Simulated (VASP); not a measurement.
InAs (zinc blende) is relaxed at rising pressure, each step from the one before. Symmetry mostly holds the structure type, and other phases were not tried. The mesh and the smearing change between 5 and 10 GPa, and the mesh again at 45 GPa, which can leave small steps in the series.

```xyz
2
Lattice="0.0000 3.0160 3.0160 3.0160 0.0000 3.0160 3.0160 3.0160 0.0000" Properties=species:S:1:pos:R:3 pbc="T T T"
In     0.0000     0.0000     0.0000
As     1.5080     1.5080     1.5080
```

Level of theory: LDA (Ceperley-Alder, Perdew-Zunger), VASP's LDA PAW potentials (set 64) (plane waves; VASP). Numerical set-up: 500 eV cut-off, Γ-centred meshes as listed, first-order Methfessel-Paxton smearing of 0.10 eV at 0 and 5 GPa and Gaussian smearing of 0.05 eV from 10 GPa up, potentials In_d As.

| P (GPa) | V (Å³/atom) | H − H(0) (eV/atom) | space group | k-mesh |
|---|---|---|---|---|
| 0 | 27.43 | 0.000 | F-43m | 11×11×11 |
| 5 | 25.57 | 0.825 | F-43m | 11×11×11 |
| 10 | 24.24 | 1.603 | F-43m | 8×8×8 |
| 20 | [?] | [?] | F-43m | 8×8×8 |
| 30 | [?] | [?] | F-43m | 8×8×8 |
| 45 | 19.53 | 6.296 | F-43m | 9×9×9 |

### Question
Complete the blanks.

### Answer

- 30, V (Å³/atom): 21.01
- 30, H − H(0) (eV/atom): 4.403
- 20, V (Å³/atom): 22.35
- 20, H − H(0) (eV/atom): 3.053

Pressures at which the relaxation failed are left out.

The compound is InAs in the zinc blende structure.
